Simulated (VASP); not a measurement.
# SnCl2 (Cm) in VASP: settings compared, part 2 of 2

VASP 6.6.1.

### Step 3. Single point, r2SCAN (uniaxial x strain +1.1%)

File POSCAR:

```
SnCl2
1.0
    2.0263785792      1.1569721303      6.2438454031
   -2.0263785792      1.1569721303      6.2438454031
    0.0000000000     -2.3139442607      6.2438454031
Sn Cl
1 2
Direct
    0.0016648411      0.0016648411     -0.0030650294
    0.4229898644      0.4229898644      0.4251111811
    0.2420119611      0.2420119611      0.2446205149
```

File INCAR.step1:

```
SYSTEM = SnCl2
  ALGO = Normal
  EDIFF = 1E-4
  ENCUT = 520
  GGA = PE
  ISMEAR = 0
  LASPH = .TRUE.
  LCHARG = .FALSE.
  LREAL = .FALSE.
  LWAVE = .TRUE.
  NBANDS = 21
  NELM = 100
  PREC = Accurate
  SIGMA = 0.01
```

File INCAR.step2:

```
SYSTEM = SnCl2
  ALGO = Normal
  EDIFF = 1E-6
  ENCUT = 520
  ISIF = 2
  ISMEAR = 0
  ISTART = 1
  LASPH = .TRUE.
  LCHARG = .TRUE.
  LELF = .TRUE.
  LMIXTAU = .TRUE.
  LREAL = .FALSE.
  LVHAR = .TRUE.
  LWAVE = .FALSE.
  METAGGA = R2SCAN
  NBANDS = 21
  NELM = 100
  PREC = Accurate
  SIGMA = 0.01
```

File KPOINTS:

```
k-points
0
G
  8 8 8
  0 0 0
```

Potentials or basis: VASP PAW PBE potentials, release 64 (Sn_d, Cl).

The run is started by

```sh
$ cat potpaw_PBE.64/Sn_d/POTCAR potpaw_PBE.64/Cl/POTCAR > POTCAR
$ cp INCAR.step1 INCAR
$ mpirun -np 1 vasp_std > vasp.out
$ cp INCAR.step2 INCAR
$ mpirun -np 1 vasp_std > vasp.out
```

OUTCAR:

```text
SYSTEM = SnCl2
   EDIFF = 1E-6
   ENCUT = 520
   ISIF = 2
   ISMEAR = 0
   ISTART = 1
   LASPH = .TRUE.
   LREAL = .FALSE.
   METAGGA = R2SCAN
   NELM = 100
   PREC = Accurate

 ion  position               nearest neighbor table
   1  0.002  0.002  0.997-   2 2.85   3 2.86   2 2.89   2 2.89   3 2.89   3 2.89
   2  0.423  0.423  0.425-   1 2.85   1 2.89   1 2.89
   3  0.242  0.242  0.245-   1 2.86   1 2.89   1 2.89

  LATTYP: Found a base centered monoclinic cell.
 ALAT       =     6.9418327820
 B/A-ratio  =     0.5838165922
 C/A-ratio  =     0.9592314724
 COS(beta)  =    -0.3475004136

  Lattice vectors:

 A1 = (   2.0263785792,   3.4709163910,   0.0000000000)
 A2 = (  -2.0263785792,   3.4709163910,   0.0000000000)
 A3 = (   0.0000000000,  -2.3139442607,   6.2438454031)

Analysis of symmetry for initial positions (statically):
=====================================================================
 Subroutine PRICEL returns:
 Original cell was already a primitive cell.

 Routine SETGRP: Setting up the symmetry group for a
 base centered monoclinic supercell.

 Subroutine GETGRP returns: Found  2 space group operations
 (whereof  2 operations were pure point group operations)
 out of a pool of  4 trial point group operations.

The static configuration has the point symmetry C_1h.

Analysis of symmetry for dynamics (positions and initial velocities):
=====================================================================
 Subroutine PRICEL returns:
 Original cell was already a primitive cell.

 Routine SETGRP: Setting up the symmetry group for a
 base centered monoclinic supercell.

 Subroutine GETGRP returns: Found  2 space group operations
 (whereof  2 operations were pure point group operations)
 out of a pool of  4 trial point group operations.

The dynamic configuration has the point symmetry C_1h.

 Subroutine INISYM returns: Found  2 space group operations
 (whereof  2 operations are pure point group operations),
 and found     1 'primitive' translations

----------------------------------------------------------------------------------------

                                     Primitive cell

  volume of cell :      87.8308

  direct lattice vectors                    reciprocal lattice vectors
     2.026378579  1.156972130  6.243845403     0.246745601  0.144054176  0.053385904
    -2.026378579  1.156972130  6.243845403    -0.246745601  0.144054176  0.053385904
     0.000000000 -2.313944261  6.243845403     0.000000000 -0.288108352  0.053385904

  length of vectors
     6.665613256  6.665613256  6.658824480     0.290663124  0.290663124  0.293012759

  position of ions in fractional coordinates (direct lattice)
     0.001664841  0.001664841  0.996934971
     0.422989864  0.422989864  0.425111181
     0.242011961  0.242011961  0.244620515

  ion indices of the primitive-cell ions
   primitive index   ion index
                 1           1
                 2           2
                 3           3

----------------------------------------------------------------------------------------

 KPOINTS: k-points

Automatic generation of k-mesh.
 Grid dimensions read from file:
 generate k-points for:    8    8    8

 Generating k-lattice:

  Cartesian coordinates                     Fractional coordinates (reciprocal lattice)
     0.030843200  0.018006772  0.006673238     0.125000000  0.000000000  0.000000000
    -0.030843200  0.018006772  0.006673238     0.000000000  0.125000000  0.000000000
     0.000000000 -0.036013544  0.006673238     0.000000000  0.000000000  0.125000000

  Length of vectors
     0.036332891  0.036332891  0.036626595

  Shift w.r.t. Gamma in fractional coordinates (k-lattice)
     0.000000000  0.000000000  0.000000000

 Subroutine IBZKPT returns following result:
 ===========================================

 Found    150 irreducible k-points:

 Following reciprocal coordinates:
            Coordinates               Weight
  0.000000  0.000000  0.000000      1.000000
  0.125000 -0.000000  0.000000      4.000000
  0.250000 -0.000000  0.000000      4.000000
  0.375000 -0.000000 -0.000000      4.000000
  0.500000 -0.000000  0.000000      2.000000
  0.125000  0.125000  0.000000      2.000000
[... 16 lines left out ...]
  0.125000 -0.000000  0.125000      4.000000
  0.250000 -0.000000  0.125000      4.000000
 [... further k-points ...]
   k-points           NKPTS =    150   k-points in BZ     NKDIM =    150   number of bands    NBANDS=     21
   number of dos      NEDOS =    301   number of ions     NIONS =      3
   total plane-waves  NPLWV = 125000
   dimension x,y,z NGX =    50 NGY =   50 NGZ =   50
   dimension x,y,z NGXF=   100 NGYF=  100 NGZF=  100
   ions per type =               1   2
   NGX,Y,Z   is equivalent  to a cutoff of  12.47, 12.47, 12.48 a.u.
   NGXF,Y,Z  is equivalent  to a cutoff of  24.94, 24.94, 24.97 a.u.
 SYSTEM =  SnCl2
   PREC   = accura    normal or accurate (medium, high low for compatibility)
   ISTART =      1    job   : 0-new  1-cont  2-samecut
   ICHARG =      0    charge: 1-file 2-atom 10-const
   ISPIN  =      1    spin polarized calculation?
   LNONCOLLINEAR =      F non collinear calculations
   LSORBIT =      F    spin-orbit coupling
   LASPH  =      T    aspherical Exc in radial PAW
   ENCUT  =  520.0 eV  38.22 Ry    6.18 a.u.  12.39 12.39 12.38*2*pi/ulx,y,z
   NELM   =    100;   NELMIN=  2; NELMDL=  0     # of ELM steps
   EDIFF  = 0.1E-05   stopping-criterion for ELM
   LREAL  =      F    real-space projection
   EDIFFG = 0.1E-04   stopping-criterion for IOM
   NSW    =      0    number of steps for IOM
   IBRION =     -1    ionic relax: 0-MD 1-quasi-New 2-CG
   NFREE  =      0    steps in history (QN), initial steepest desc. (CG)
   ISIF   =      2    stress and relaxation
   ISYM   =      2    0-nonsym 1-usesym 2-fastsym
   POTIM  = 0.5000    time-step for ionic-motion
   TEBEG  =    0.0;   TEEND  =   0.0 temperature during run
   PSTRESS=    0.0 pullay stress
   NELECT =      28.0000    total number of electrons
   NUPDOWN=      -1.0000    fix difference up-down
   EMIN   =  10.00;   EMAX   =-10.00  energy-range for DOS
   EFERMI =   0.00;   METHOD = LEGACY
   ISMEAR =     0;   SIGMA  =   0.01  broadening in eV -4-tet -1-fermi 0-gaus
   EFERMI_NEDOS =   21; number of points for ismear=-14 and -15
   IALGO  =     38    algorithm
   IMIX   =      4    mixing-type and parameters
     AMIX     =   0.40;   BMIX     =  1.00
     AMIX_MAG =   1.60;   BMIX_MAG =  1.00
  volume/ion in A,a.u.               =      29.28       197.57
  Fermi-wavevector in a.u.,A,eV,Ry     =   1.118352  2.113379 17.016961  1.250711
  Thomas-Fermi vector in A             =   2.254982
   LORBIT       =      0    0 simple, 1 ext, 2 COOP (PROOUT), +10 PAW based schemes
   METAGGA = R2SCAN    functional components
   LHFCALC =     F    Hartree Fock is set to
   AEXX    =    0.0000 exact exchange contribution
   IVDW    =     0    specifies the selected vdW correction
   LEPSILON=     F    determine dielectric tensor
   LRPA    =     F    only Hartree local field effects (RPA)
 non-spin polarized calculation
 Gauss-broadening in eV      SIGMA  =   0.01
  energy-cutoff  :      520.00
  volume of cell :       87.83
 maximum number of plane-waves:      2392
 NGX is ok and might be reduce to    50
   NGX = 25   NGY = 25   NGZ = 25

 number of electron      28.0000001 magnetization

 Free energy of the ion-electron system (eV)
  ---------------------------------------------------
  ext. energy  EPLUGINS =         0.00000000
  ---------------------------------------------------
  free energy    TOTEN  =       -39.67033918 eV

  energy without entropy =      -39.67033918  energy(sigma->0) =      -39.67033918

 E-fermi :   1.7688     XC(G=0):  -8.8732

 val. band max:        1.6883010485   @ k =  -0.2500   0.2500   0.0000
 cond. band min:       4.4356568641   @ k =   0.5000  -0.0000   0.0000
 fundamental gap:      2.7473558156
 Fermi energy:         1.7688004258

 k-point     1 :       0.0000    0.0000    0.0000
  band No.  band energies     occupation
      1     -19.6294      2.00000
      2     -19.6284      2.00000
      3     -19.5907      2.00000
      4     -19.5852      2.00000
      5     -19.5813      2.00000
      6     -13.4577      2.00000
[... 13 lines left out ...]
     20      12.0783      0.00000
     21      12.1797      0.00000
[... 529 lines left out ...]
 k-point    24 :       0.2500   -0.0000    0.1250
  band No.  band energies     occupation
      1     -19.6316      2.00000
      2     -19.6195      2.00000
      3     -19.5945      2.00000
      4     -19.5855      2.00000
      5     -19.5834      2.00000
      6     -13.2913      2.00000
[... 13 lines left out ...]
     20      11.4898      0.00000
     21      11.9862      0.00000

 [... further k-points ...]
[... 5 lines left out ...]
  --------------------------------------------------------------------------------------
  -------------------------------------------------------------------------------------
  Total        0.2508011      0.1540629      0.2813430      0.0000000     -0.0050396      0.0000000
  in kB        4.5750221      2.8103584      5.1321565      0.0000000     -0.0919304      0.0000000
  external PRESSURE =       4.1725123 kB  Pullay stress =       0.0000000 kB

 VOLUME and BASIS-vectors are now :
 -----------------------------------------------------------------------------
  energy-cutoff  :      520.00
  volume of cell :       87.83
      direct lattice vectors                 reciprocal lattice vectors
     2.026378579  1.156972130  6.243845403     0.246745601  0.144054176  0.053385904
    -2.026378579  1.156972130  6.243845403    -0.246745601  0.144054176  0.053385904
     0.000000000 -2.313944261  6.243845403     0.000000000 -0.288108352  0.053385904

 POSITION                                       TOTAL-FORCE (eV/Angst)
 -----------------------------------------------------------------------------------
      0.00000     -2.30300      6.24550         0.000000      0.000966     -0.000371
      0.00000     -0.00491      7.93650         0.000000      0.000433     -0.010710
      0.00000     -0.00604      4.54954         0.000000     -0.001399      0.011081
 -----------------------------------------------------------------------------------
    total drift:                                0.000000      0.000136      0.000098

  FREE ENERGIE OF THE ION-ELECTRON SYSTEM (eV)
  ---------------------------------------------------
  free  energy   TOTEN  =       -39.6703391785 eV

  energy  without entropy=      -39.6703391785  energy(sigma->0) =      -39.67033918
```

Run time: 30 min. Hardware: 1 thread of AMD EPYC 9R45 (Zen 5), shared host; peak memory 0.51 GiB.

Results:

| Item | Value |
| --- | --- |
| Free energy | -39.6703 eV |
| Pressure | 0.4 GPa |
| Largest force | 0.011 eV/Å |
| Band gap on the k mesh | 2.75 eV (least direct gap 3.04 eV) |

Forces on the atoms (eV/Å):
```
Sn   0.000  0.001  0.000
Cl   0.000  0.000 -0.011
Cl   0.000 -0.001  0.011
```

Caveat: the cell differs from its parent crystal (uniaxial x strain +1.1%); the cell is a generated 3R (MoS2) bulk structure, which needn't be the stable form of SnCl2; the PAW data sets were made with another functional, which shifts forces and pressure a little; spin-orbit coupling is left out, which moves the levels of the heavy elements.
